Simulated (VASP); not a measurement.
All values below come from PBE GGA, VASP's PBE PAW potentials (set 64) (plane waves; VASP).

The input files of a VASP run:

### KPOINTS
```
Automatic mesh
0
Gamma
4 4 4
0 0 0
```

### POSCAR
```
AlN
1
    0.0000000000     2.1900000000     2.1900000000
    2.1900000000     0.0000000000     2.1900000000
    2.1900000000     2.1900000000     0.0000000000
Al N
1 1
Direct
  0.0000000000   0.0000000000   0.0000000000
  0.2500000000   0.2500000000   0.2500000000
```

**INCAR**
```
! general
SYSTEM   =  AlN
PREC     =  Normal
ENCUT    =  500
LREAL    =  .FALSE.   ! projection in real space or not
LASPH    =  .TRUE.
NBANDS   =  100

! electronic loop
EDIFF    =  1E-8   ! SCF stop (eV)
NELM     =  1   ! most electronic steps
ALGO     =  Exact

! smearing
ISMEAR   =  0   ! Gaussian
SIGMA    =  0.01

! functional
GGA      =  PE   ! PBE

! output
LWAVE    =  .TRUE.
LCHARG   =  .FALSE.

! other
LOPTICS  =  .TRUE.
```

POTCAR, in this order: Al_GW N_GW_new (PBE.64 set). Program: vasp_std. Read from the step before: WAVECAR.

What VASP printed:

**OSZICAR**
```
       N       E                     dE             d eps       ncg     rms          rms(c)
DIA:   1    -0.148319915816E+02   -0.14832E+02    0.00000E+00     0   0.000E+00
   1 F= -.14831992E+02 E0= -.14831992E+02  d E =0.000000E+00
 imaginary and real dielectric function
```

File OUTCAR:
```


 plasma frequency squared (from intraband transitions) (eV^2)
  --------------------------------------------------------------------------------------
       0.000       0.000       0.000
       0.000       0.000       0.000
       0.000       0.000       0.000

 plasma frequency squared (from interband transitions, int dw w eps(2)(w)) (eV^2)
  --------------------------------------------------------------------------------------
     534.813       0.000      -0.000      -0.000      -0.000      -0.000
      -0.000       0.000     534.813       0.000      -0.000       0.000
      -0.000       0.000      -0.000      -0.000     534.813       0.000
```
(Selected blocks of OUTCAR.)

### OUTCAR
```
 val. band max:        5.6078633579   @ k =   0.0000   0.0000   0.0000

 cond. band min:       8.8892846851   @ k =   0.5000   0.5000   0.0000



 k-point     1 :       0.0000    0.0000    0.0000
  band No.  band energies     occupation
      1      -9.3395      2.00000
      2       5.6078      2.00000
      3       5.6079      2.00000
      4       5.6079      2.00000
      5       9.7150      0.00000
      6      18.0442      0.00000
      7      18.0442      0.00000
      8      18.0442      0.00000
      9      23.1889      0.00000
     10      23.1889      0.00000
     11      24.5785      0.00000
     12      24.5785      0.00000
     13      24.5785      0.00000
     14      26.6189      0.00000
     15      31.4568      0.00000
     16      39.9357      0.00000
     17      39.9358      0.00000
     18      39.9358      0.00000
     19      49.9906      0.00000
     20      49.9906      0.00000
     21      49.9906      0.00000
     22      51.6397      0.00000
     23      51.6397      0.00000
     24      55.5024      0.00000
     25      55.5024      0.00000
     26      55.5024      0.00000
     27      64.9103      0.00000
     28      67.5083      0.00000
     29      67.5083      0.00000
     30      67.5083      0.00000
     31      70.9031      0.00000
     32      70.9031      0.00000
     33      70.9031      0.00000
     34      70.9451      0.00000
     35      70.9451      0.00000
     36      75.8868      0.00000
     37      75.8868      0.00000
     38      76.1583      0.00000
     39      78.3172      0.00000
     40      78.3172      0.00000
     41      78.3172      0.00000
     42      79.6269      0.00000
     43      79.6269      0.00000
     44      79.6269      0.00000
     45      80.4631      0.00000
     46      80.4631      0.00000
     47      80.4631      0.00000
     48      82.4247      0.00000
     49      82.4247      0.00000
     50      82.4247      0.00000
     51      85.6634      0.00000
     52      85.6634      0.00000
...
```

This step diagonalises the Hamiltonian once, at the density of the orbitals read from WAVECAR, to get the empty bands. It does not iterate to self-consistency itself, so its total energy is only as good as that density.

The compound is AlN in the zinc blende structure, a metastable form; wurtzite is the usual one. The cell was not relaxed at this level. The k-mesh is coarse (spacing up to 0.62 per Å, 2π included), so the numbers may not be converged in it.
